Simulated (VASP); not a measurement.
Level of theory: PBEsol GGA, VASP's PBE PAW potentials (set 64) (plane waves; VASP 6.6.1).

VASP ran on this input.

**KPOINTS**
```
k-points along high-symmetry lines
12
Line-mode
Reciprocal
  0.000000   0.000000   0.000000 ! GAMMA
  0.500000   0.500000   0.500000 ! T

  0.500000   0.500000   0.500000 ! T
  0.818510   0.181490   0.500000 ! H_2

  0.500000  -0.181490   0.181490 ! H_0
  0.500000   0.000000   0.000000 ! L

  0.500000   0.000000   0.000000 ! L
  0.000000   0.000000   0.000000 ! GAMMA

  0.000000   0.000000   0.000000 ! GAMMA
  0.340745  -0.340745   0.000000 ! S_0

  0.659255   0.000000   0.340745 ! S_2
  0.500000   0.000000   0.500000 ! F

  0.500000   0.000000   0.500000 ! F
  0.000000   0.000000   0.000000 ! GAMMA
```

INCAR:
```
ALGO = Normal
EDIFF = 1E-7
ENCUT = 400
GGA = PS
ICHARG = 11
ISMEAR = 0
LASPH = T
LCHARG = F
LMAXMIX = 6
LORBIT = 11
LREAL = F
LWAVE = F
NELM = 100
PREC = Accurate
SIGMA = 0.05
SYSTEM = TaS2
```

File POSCAR:
```
TaS2
1
    1.6472331204     0.9510303677     6.1140375286
   -1.6472331204     0.9510303677     6.1140375286
   -0.0000000000    -1.9020607355     6.1140375286
Ta S
1 2
Direct
  0.0000505231   0.0000505231   0.0000505231
  0.7517742281   0.7517742281   0.7517742281
  0.5814752488   0.5814752488   0.5814752488
```

POTCAR, in this order: Ta_pv S (PBE.64 set). Program: vasp_std. Read from the step before: CHGCAR.

The run wrote:

### OSZICAR
```
       N       E                     dE             d eps       ncg     rms          rms(c)
DAV:   1     0.132263206214E+03    0.13226E+03   -0.10354E+04  2568   0.113E+03
DAV:   2    -0.178047840113E+02   -0.15007E+03   -0.14837E+03  3346   0.292E+02
DAV:   3    -0.231463733918E+02   -0.53416E+01   -0.52984E+01  3370   0.549E+01
DAV:   4    -0.232286355089E+02   -0.82262E-01   -0.82214E-01  3363   0.680E+00
DAV:   5    -0.232300644854E+02   -0.14290E-02   -0.14285E-02  3493   0.834E-01
DAV:   6    -0.232301017141E+02   -0.37229E-04   -0.37226E-04  3463   0.127E-01
DAV:   7    -0.232301027282E+02   -0.10141E-05   -0.10142E-05  3588   0.183E-02
DAV:   8    -0.232301027672E+02   -0.39001E-07   -0.38414E-07  2970   0.319E-03
   1 F= -.23230103E+02 E0= -.23229330E+02  d E =-.154555E-02
```

**OUTCAR**
```
 val. band max:        5.0432517747   @ k =   0.6013   0.0000   0.3987

 cond. band min:       5.0550388700   @ k =   0.5000  -0.1155   0.1155



 k-point     1 :       0.0000    0.0000    0.0000
  band No.  band energies     occupation
      1     -29.7288      2.00000
      2     -29.5918      2.00000
      3     -29.5918      2.00000
      4      -9.6096      2.00000
      5      -7.6420      2.00000
      6      -1.6547      2.00000
      7       2.2705      2.00000
      8       2.2705      2.00000
      9       3.3954      2.00000
     10       3.3954      2.00000
     11       4.3674      2.00000
     12       5.2267      0.00000
     13       7.9498      0.00000
     14       7.9499      0.00000
     15       8.1977      0.00000

 k-point     2 :       0.0455    0.0455    0.0455
  band No.  band energies     occupation
      1     -29.7289      2.00000
      2     -29.5918      2.00000
      3     -29.5918      2.00000
      4      -9.6055      2.00000
      5      -7.6508      2.00000
      6      -1.6367      2.00000
      7       2.2698      2.00000
      8       2.2698      2.00000
      9       3.3966      2.00000
     10       3.3966      2.00000
     11       4.2785      2.00000
     12       5.2956      0.00000
     13       7.9511      0.00000
     14       7.9522      0.00000
     15       8.1948      0.00000

 k-point     3 :       0.0909    0.0909    0.0909
  band No.  band energies     occupation
      1     -29.7289      2.00000
      2     -29.5918      2.00000
      3     -29.5918      2.00000
      4      -9.5934      2.00000
      5      -7.6767      2.00000
      6      -1.5834      2.00000
      7       2.2680      2.00000
      8       2.2680      2.00000
      9       3.4001      2.00000
     10       3.4001      2.00000
     11       4.0676      2.00000
     12       5.4472      0.00000
     13       7.9552      0.00000
     14       7.9554      0.00000
     15       8.1866      0.00000

...
```

The density is held fixed in this step, so its total energy and stress have no physical meaning. Without a dispersion term in the relaxation, distances and binding between the weakly bound layers, chains or molecules are unreliable, and so is what depends on them. Unless said otherwise, spin-orbit coupling is left out, though it shifts the bands of the heavy elements here.

The structure was generated: TaS2 was put into the 3R-MoS2 type (R3m), which need not be its known phase. It was relaxed first, which changed the volume by +5 %. The electron count is odd and the run is not spin-polarised, which forces a metal.
